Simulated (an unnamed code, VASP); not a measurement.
**Te2As2W (2H-WTe2 under arsenene, AB) in two plane-wave programs**

Aim: how closely do two programs agree when they are given the same cell, functional and k mesh? Of the first pair: The structure shown is the start of the unnamed-code relaxation below; VASP solves that cell, so the two are compared at the walk's first step.

Program: the unnamed code. Level of theory: plane waves, with VASP 6.6.1 beside it; PBE with D3(BJ). Results are calculated unless marked as measured.

**1. Starting point**

The cell holds 5 atoms: 2 Te, 1 W and 2 As. Cell: a = 3.580 Å, b = 3.580 Å, c = 40.867 Å, α = 90.0°, β = 90.0°, γ = 120.0°. Vacuum lies along c. The height across the vacuum is the one that the program set for its solve, not the one typed.

**2. The unnamed code: relaxation, PBE with D3(BJ)**

The unnamed code runs on its default PAW (the set named soft_2) files.

The two programs are compared at the cell with which this relaxation starts, whose forces are those of its first step.

Input file input.yaml:

```yaml
crystal:
  lattice:
    - [3.58, 0.0, 0.0]
    - [-1.79, 3.1003709455, 0.0]
    - [0.0, 0.0, 24.5336318413]
  atoms:
    - { symbol: Te, position: [0.3333333333, 0.6666666667, 0.3260829889] }
    - { symbol: W, position: [0.0, 0.0, 0.40727015] }
    - { symbol: Te, position: [0.3333333333, 0.6666666667, 0.4884573112] }
    - { symbol: As, position: [0.0, 0.0, 0.6168524881] }
    - { symbol: As, position: [0.6666666667, 0.3333333333, 0.6739170111] }
  periodic: [true, true, false]
kpoints:
  mp_grid: { grid: [9, 9, 1] }
hamiltonian:
  xc: pbe
  dispersion: d3bj
scf:
  occupations: { method: fermi_dirac, width: 0.05 }
relax:
  f_tol: 0.01
  max_steps: 90
  cell: {}
```

The run is started by

```sh
dft run input.yaml --threads 4 --pin off --max-ram 8192MiB --backend cpu --events-out ev --progress --plain --runs-dir out
```

Numbers of over 12 decimals in the logs are rounded to 6 here.

What it wrote:

```text
Warning: crystal.periodic: the lattice vector that does not repeat stood 0.000° off the slab's normal, 24.534 Å along it as the deck builds it. The run solves the slab on a vector along the normal, 40.867 Å long, with every atom where it was (on the deck's vector they left 16.00 Å outside them, and the widest stretch free of ions among them is 3.15 Å). A fractional position that the run reports is one of the run's ce [...]
crystal.periodic: the lattice vector that does not repeat stood 0.000° off the slab's normal, 24.534 Å along it as the deck builds it. The run solves the slab on a vector along the normal, 40.867 Å long, with every atom where it was (on the deck's vector they left 16.00 Å outside them, and the widest stretch free of ions among them is 3.15 Å). A fractional position that the run reports is one of the run's cell, which [...]
Engine: dft, x86_64-unknown-linux-gnu
Pseudopotentials: kind: paw
Pseudopotential: Te, paw, valence charge 16, recommended cutoff 420 eV (normal), Te.paw
Pseudopotential: W, paw, valence charge 14, recommended cutoff 420 eV (normal), W.paw
Pseudopotential: As, paw, valence charge 15, recommended cutoff 420 eV (normal), As.paw
Functional definition: PBE
  parameter kappa = 0.804
  parameter beta = 0.066725
  exchange = pbe_x(kappa = kappa, mu = beta*pi^2/3)
  correlation = pbe_c(beta = beta)
Crystal: 5 atoms, lattice volume = 453.599 Å³
Basis set: ecut = 420 eV, 8699 PW (Γ), exchange–correlation on 48×48×576 points (8 copies of the dense FFT grid, shifted against one another)
Bands: 46, of which v1, the nominal top of the filled ones, is band 38 counted from 1 (37 counted from 0)
Symmetry: 6 space group operations
Space group: P3m1 (ITA 156), of the structure as read, at distance tolerance 7.7e-5 Å
k-points: 12 of 81 (time reversal used)
Non-local potential: Te, projectors of the file, l = 0: 2, l = 1: 2, l = 2: 2, l = 3: 2
Non-local potential: W, projectors of the file, l = 0: 3, l = 1: 2, l = 2: 2, l = 3: 1
Non-local potential: As, projectors of the file, l = 0: 2, l = 1: 2, l = 2: 3, l = 3: 1
PAW form: soft (Blöchl's): semilocal exchange-correlation on the pseudo side does not see the compensation charge
PAW one-centre angular grid: Te, 590 points (default); XC on 64 Gauss nodes
PAW one-centre angular grid: W, 590 points (default); XC on 64 Gauss nodes
PAW one-centre angular grid: As, 590 points (default); XC on 64 Gauss nodes
Initial density: superposition of atomic densities (neutral atoms: chi_scale 0, normalization atom), corrected by the library's trained network
Initial wavefunctions: pseudopotential atomic-orbital guess
[...]
SCF iter   9: F=-34059.077560 eV  HF=-34059.077560 eV  |F-HF|=1.48e-7  |Δ(HF+E_count)|=   3.77e-7  Δρ=6.34e-6  dr2=2.05e-7  ethr=6.58e-10  ⟨swp⟩=5.2  Hψ=2716  notcnv=0
SCF 3 converged in 9 iterations: F = -34059.077560 eV  dr2 = 2.05e-7
relax step   3: F+E_penalty+E_count = -34059.07755981 eV  Δ(F+E_penalty+E_count) = -1.997e-2 eV  max|allowed force component| = 1.980e-1 eV/Å  Δτ_max = 0.1915 Å  P = +0.510 N/m  Ω = 440.004 Å³  energy of the carried Pulay correction = +6.404e-4 eV  fix = [c, alpha, beta]  reactions: c +0.000 N/m  (9 SCF iters, dr2 threshold 5.00e-7 eV, accepted)
[...]
relax step   4: F+E_penalty+E_count = -34059.08011471 eV  Δ(F+E_penalty+E_count) = -2.555e-3 eV  max|allowed force component| = 1.261e-1 eV/Å  Δτ_max = 0.0154 Å  P = +0.039 N/m  Ω = 443.845 Å³  energy of the carried Pulay correction = +4.575e-4 eV  fix = [c, alpha, beta]  reactions: c +0.000 N/m  (8 SCF iters, dr2 threshold 5.00e-7 eV, accepted)
[...]
relax step   5: F+E_penalty+E_count = -34059.08075434 eV  Δ(F+E_penalty+E_count) = -6.396e-4 eV  max|allowed force component| = 3.999e-3 eV/Å  Δτ_max = 0.0132 Å  P = +0.014 N/m  Ω = 443.383 Å³  energy of the carried Pulay correction = +4.794e-4 eV  fix = [c, alpha, beta]  reactions: c +0.000 N/m  (7 SCF iters, dr2 threshold 5.00e-7 eV, accepted)
[...]
relax step   6: F+E_penalty+E_count = -34059.08027365 eV  Δ(F+E_penalty+E_count) = +4.807e-4 eV  max|allowed force component| = 4.034e-3 eV/Å  Δτ_max = 0.0000 Å  P = +0.015 N/m  Ω = 443.383 Å³  fix = [c, alpha, beta]  reactions: c +0.000 N/m  stress off target by 1.46e-2 N/m on what of the cell is left free  SCF on the basis re-selected at this cell (its energy is not comparable with the rows above)  (8 SCF iters)
basis re-selected at this cell: Δ(F+E_penalty+E_count) = +4.807e-4 eV, ΔP = +0.001 N/m vs the last step (what re-selecting the basis moved, of the pressure what is left beyond the Pulay correction that the steps carried, after the strain that the cell walked since its last selection, with what the two solves' SCF thresholds leave and, on support functions, any second-order correction that the steps lacked; it is no m [...]
SCF converged after 8 iterations
Free energy (F): -34059.080274 eV
Harris-Foulkes:  -34059.080274 eV  (|F-HF|=1.75e-10)
Internal energy: -34059.080268 eV  (E = F + TS)
E sigma→0 (E₀):  -34059.080271 eV
Entropy (-TS):   -0.000005 eV (-0.001 meV/atom)
Fermi energy:    -4.211662 eV
--- Per-component energies (eV) ---
  E_band       = -2324.738693
  E_kinetic    = 1018.302947
  E_local      = -331358.900501  (includes V_loc(G=0)·N_el)
  E_nonlocal   = -1959.716819
  E_hartree    = 165501.046415
  E_xc         = -674.186166
  E_vxc        = -605.812812  (∫ρ·V_xc dr)
  E_paw        = -21557.554890  (= ΣΔE_a)
  E_vpaw       = -420.703314  (= ΣTr[D̂ρ^β])
  E_aug_tail   = -0.000396  (compensation charges beyond the density's cutoff)
  E_ewald      = 154973.884735
  E_disp       = -1.955594  (pairwise vdW)
  E_smearing   = -0.000005  (= −TS)
  E_closure    = 0.000000  (closes the sum)
  Σ components = -34059.080274   (vs F -34059.080274, Δ=0.00e0)
--- Forces (eV/Å), atoms counted from 1 ---
  atom   1  Te    -0.00000000    -0.00000000    -0.00049104
  atom   2  W      0.00000000     0.00000000     0.00218216
  atom   3  Te    -0.00000000    -0.00000000     0.00038197
  atom   4  As     0.00000000     0.00000000    -0.00403411
  atom   5  As    -0.00000000    -0.00000000     0.00196068
  max |Σ_I F_I| component: 3.48e-7 eV/Å
--- 2D stress c σ (N/m, compression-positive) ---
        0.014601       0.000000       0.000000
       -0.000000       0.014601       0.000000
        0.000000       0.000000       0.000000
  P = ½ c Tr σ = 0.0146 N/m
--- Relaxed structure (5 steps of the walk, 5 accepted, 1 SCFs on fresh bases) ---
  F+E_penalty+E_count = -34059.08027365 eV   max|allowed force component| = 4.034e-3 eV/Å   (the final SCF, on the basis selected at the relaxed cell)
  cell:  # Å, volume = 443.3829 Å³
    - [3.539455, 0.0, 0]
    - [-1.769727, 3.065258, 0]
    - [0, 0, 40.867264]
  atoms:
    - { symbol: Te, position: [0.333333, 0.666667, 0.203121] }
    - { symbol: W, position: [-4.9339936112316103e-17, -3.4046839423927627e-17, 0.247418] }
    - { symbol: Te, position: [0.333333, 0.666667, 0.291792] }
    - { symbol: As, position: [-5.556576678878926e-17, -3.404683942392763e-17, 0.365867] }
    - { symbol: As, position: [0.666667, 0.333333, 0.400165] }
```

Elapsed: 31 s, on 4 threads of Intel Xeon Platinum 8375C at 2.90GHz (Ice Lake), shared host; peak memory 1.1 GiB.

Reading the cycles: dr2 is the Hartree energy of the density residual (eV), the measure of convergence; HF is the Harris–Foulkes estimate of the energy, which meets the free energy F at convergence.

**3. VASP: single point, PBE with D3(BJ), start cell, pair 1**

The same cell, functional, mesh and smearing now go to VASP, with its own data sets.

Lines of VASP's logs that name or quote its potential files are left out.

Input file INCAR:

```
SYSTEM = Te2As2W
PREC = Accurate
ENCUT = 520
EDIFF = 1E-06
NELM = 120
ISMEAR = -1
SIGMA = 0.05
LREAL = .FALSE.
ALGO = Normal
GGA = PE
IVDW = 12
NBANDS = 20
LASPH = .TRUE.
LORBIT = 11
LWAVE = .FALSE.
LCHARG = .FALSE.
ISIF = 2
LDIPOL = .TRUE.
IDIPOL = 3
DIPOL = 0.5 0.5 0.302
LVHAR = .TRUE.
GGA_COMPAT = .FALSE.
EFERMI = MIDGAP
NELMDL = -8
KPAR = 2
```

Input file POSCAR:

```
Te2As2W
1.0
    3.5800000000      0.0000000000      0.0000000000
   -1.7900000000      3.1003710000      0.0000000000
    0.0000000000      0.0000000000     40.8672640000
Te W As
2 1 2
Direct
    0.3333333333      0.6666666667      0.1957557031
    0.3333333333      0.6666666667      0.2932330386
    0.0000000000      0.0000000000      0.2444943708
    0.0000000000      0.0000000000      0.3703118467
    0.6666666667      0.3333333333      0.4045690947
```

Input file KPOINTS:

```
Automatic mesh
0
Gamma
9 9 1
0 0 0
```

PAW data sets: Te, W and As (PBE family, release 64).

The run is started by

```sh
mpirun -np 2 vasp_std
```

What it wrote:

```text
[banner, memory and clock lines left out]
running    2 mpi-ranks, on    1 nodes
 distrk:  each k-point on    1 cores,    2 groups
 distr:  one band on    1 cores,    1 groups

 POSCAR found type information on POSCAR TeW As
 POSCAR found :  3 types and       5 ions
 LDA part: xc-table for (Slater+PW92), standard interpolation
 POSCAR, INCAR and KPOINTS ok, starting setup
 FFT: planning ... GRIDC
 FFT: planning ... GRID_SOFT
 FFT: planning ... GRID
 WAVECAR not read
 entering main loop
       N       E                     dE             d eps       ncg     rms          rms(c)
DAV:   1     0.187026672172E+03    0.18703E+03   -0.83270E+03   480   0.972E+02
DAV:   2    -0.490774996512E+01   -0.19193E+03   -0.18368E+03   744   0.164E+02
DAV:   3    -0.284428548824E+02   -0.23535E+02   -0.23294E+02   616   0.670E+01
DAV:   4    -0.293637288787E+02   -0.92087E+00   -0.91558E+00   784   0.152E+01
DAV:   5    -0.293767115533E+02   -0.12983E-01   -0.12950E-01   792   0.182E+00
DAV:   6    -0.293769114905E+02   -0.19994E-03   -0.19975E-03   772   0.185E-01
DAV:   7    -0.293769180827E+02   -0.65922E-05   -0.65898E-05   792   0.299E-02
DAV:   8    -0.293769182172E+02   -0.13449E-06   -0.13436E-06   696   0.382E-03    0.158E+01
DAV:   9    -0.287484454745E+02    0.62847E+00   -0.43247E+00   728   0.973E+00    0.787E+00
DAV:  10    -0.287776611775E+02   -0.29216E-01   -0.62163E+00   716   0.124E+01    0.544E+00
DAV:  11    -0.283541280330E+02    0.42353E+00   -0.99375E-01   692   0.604E+00    0.124E+00
DAV:  12    -0.283489059679E+02    0.52221E-02   -0.21202E-01   576   0.242E+00    0.595E-01
DAV:  13    -0.283466797653E+02    0.22262E-02   -0.21520E-02   640   0.867E-01    0.237E-01
DAV:  14    -0.283458627363E+02    0.81703E-03   -0.37747E-03   736   0.331E-01    0.166E-01
[...]
DAV:  23    -0.283456823821E+02   -0.19826E-04   -0.81510E-07   536   0.371E-03    0.301E-03
DAV:  24    -0.283457069079E+02   -0.24526E-04   -0.66439E-07   484   0.346E-03    0.274E-03
DAV:  25    -0.283457133874E+02   -0.64795E-05   -0.16744E-07   404   0.162E-03    0.263E-03
DAV:  26    -0.283457174990E+02   -0.41116E-05   -0.37418E-08   312   0.903E-04    0.182E-03
DAV:  27    -0.283457223119E+02   -0.48129E-05   -0.92690E-08   408   0.986E-04    0.881E-04
DAV:  28    -0.283457233939E+02   -0.10820E-05   -0.15333E-08   284   0.533E-04    0.464E-04
DAV:  29    -0.283457248156E+02   -0.14217E-05   -0.18957E-08   288   0.422E-04    0.409E-04
DAV:  30    -0.283457251747E+02   -0.35911E-06   -0.83170E-09   312   0.276E-04
   1 F= -.30174308E+02 E0= -.30174300E+02  d E =-.162098E-04
```

OUTCAR, selected parts (step 3):

```text
ion  position               nearest neighbor table
   1  0.333  0.667  0.196-   3 2.87   3 2.87   3 2.87
   2  0.333  0.667  0.293-   3 2.87   3 2.87   3 2.87
   3  0.000  0.000  0.244-   1 2.87   1 2.87   2 2.87   2 2.87   1 2.87   2 2.87
   4  0.000  0.000  0.370-   5 2.50   5 2.50   5 2.50
   5  0.667  0.333  0.405-   4 2.50   4 2.50   4 2.50

  LATTYP: Found a hexagonal cell.
 ALAT       =     3.5800000000
 C/A-ratio  =    11.4154368715

 Subroutine GETGRP returns: Found  6 space group operations
 (whereof  6 operations were pure point group operations)

The static configuration has the point symmetry C_3v.

 Found     12 irreducible k-points:

   k-points           NKPTS =     12   k-points in BZ     NKDIM =     12   number of bands    NBANDS=     20

   dimension x,y,z NGX =    28 NGY =   28 NGZ =  320
   dimension x,y,z NGXF=    56 NGYF=   56 NGZF=  640

   ENCUT  =  520.0 eV  38.22 Ry    6.18 a.u.   6.66  6.66 75.99*2*pi/ulx,y,z

   NELECT =      28.0000    total number of electrons

 k-points in reciprocal lattice and weights: Automatic mesh
   0.00000000  0.00000000  0.00000000       0.012
   0.11111111  0.00000000  0.00000000       0.074
   0.22222222  0.00000000  0.00000000       0.074
   0.33333333  0.00000000  0.00000000       0.074
   0.44444444  0.00000000  0.00000000       0.074
   0.11111111  0.11111111  0.00000000       0.074
   0.22222222  0.11111111  0.00000000       0.148
   0.33333333  0.11111111  0.00000000       0.148
   0.44444444  0.11111111  0.00000000       0.074
   0.22222222  0.22222222  0.00000000       0.074
   0.33333333  0.22222222  0.00000000       0.148
   0.33333333  0.33333333  0.00000000       0.025

 dipolmoment           0.000000      0.000000      0.014094 electrons x Angstroem

 average (electrostatic) potential at core
       1 -96.0761       2 -96.0975       3 -47.7352       4 -56.6403       5 -56.6018

 E-fermi :  -1.3183

 k-point     1 :       0.0000    0.0000    0.0000
  band No.  band energies     occupation
    ...
     10      -2.3421      2.00000
     11      -2.3421      2.00000
     12      -2.2690      2.00000
     13      -2.2690      2.00000
     14      -2.0375      2.00000
     15      -0.1210      0.00000
     16       0.9484      0.00000
     17       0.9484      0.00000
     18       1.0734      0.00000
     19       1.0734      0.00000
    ...

 k-point     2 :       0.1111    0.0000    0.0000
  band No.  band energies     occupation
    ...
     10      -2.8527      2.00000
     11      -2.6934      2.00000
     12      -2.4973      2.00000
     13      -2.4875      2.00000
     14      -2.0122      2.00000
     15       0.2134      0.00000
     16       0.3749      0.00000
     17       0.5409      0.00000
     18       0.7893      0.00000
     19       1.1190      0.00000
    ...

 k-point     3 :       0.2222    0.0000    0.0000
  band No.  band energies     occupation
    ...
     10      -3.3263      2.00000
     11      -2.9792      2.00000
     12      -2.7387      2.00000
     13      -2.5167      2.00000
     14      -2.4216      2.00000
     15      -0.5714      0.00000
     16      -0.2790      0.00000
     17       0.2762      0.00000
     18       0.3248      0.00000
     19       1.2830      0.00000
    ...

 Edisp (eV)   -1.82858

  Total      -4.53695    -4.53695    -9.28257     0.00000     0.00000    -0.00000
  in kB     -16.02517   -16.02517   -32.78737     0.00000     0.00000    -0.00000
  external pressure =      -21.61 kB  Pullay stress =        0.00 kB

  energy-cutoff  :      520.00
  volume of cell :      453.60
      direct lattice vectors                 reciprocal lattice vectors
     3.580000000  0.000000000  0.000000000     0.279329609  0.161271022  0.000000000
    -1.790000000  3.100371000  0.000000000     0.000000000  0.322542044  0.000000000
     0.000000000  0.000000000 40.867264000     0.000000000  0.000000000  0.024469463

 POSITION                                       TOTAL-FORCE (eV/Angst)
 -----------------------------------------------------------------------------------
     -0.00000      2.06691      8.00000        -0.000000      0.000000      2.271941
     -0.00000      2.06691     11.98363         0.000000      0.000000     -2.143424
      0.00000      0.00000      9.99182        -0.000000     -0.000000     -0.044246
      0.00000      0.00000     15.13363         0.000000     -0.000000     -0.054797
      1.79000      1.03346     16.53363        -0.000000     -0.000000     -0.029474
 -----------------------------------------------------------------------------------
    total drift:                                0.000000      0.000000     -0.000055

  FREE ENERGIE OF THE ION-ELECTRON SYSTEM (eV)
  ---------------------------------------------------
  free  energy   TOTEN  =       -30.1743084341 eV

  energy  without entropy=      -30.1742922243  energy(sigma->0) =      -30.17430033

 vacuum level on the upper side and lower side of the slab         2.991         2.761

 total charge
# of ion       s       p       d       tot
------------------------------------------
    1        1.384   1.921   0.048   3.353
    2        1.390   1.912   0.051   3.353
    3        0.460   0.412   3.900   4.773
    4        1.296   1.374   0.045   2.715
    5        1.294   1.379   0.043   2.716
--------------------------------------------------
tot          5.825   6.999   4.086  16.910

[... 3 further parts left out ...]
```

[end of part 1 of 2]

[Lines on the potential files, build, host, timing and source positions are cut from VASP's logs without a mark.]

[Logs are printed without paths, hosts, clocks, repeated set-up lines and the standing remarks that a program may print on its own settings, such as how far it seeks lower states.]

[Hosts, paths, dates, database ids (printed as entryN), source tags and the programs' standing remarks are cut or masked in the printed files.]

[VASP runs that did not converge can be left out without a line of their own.]
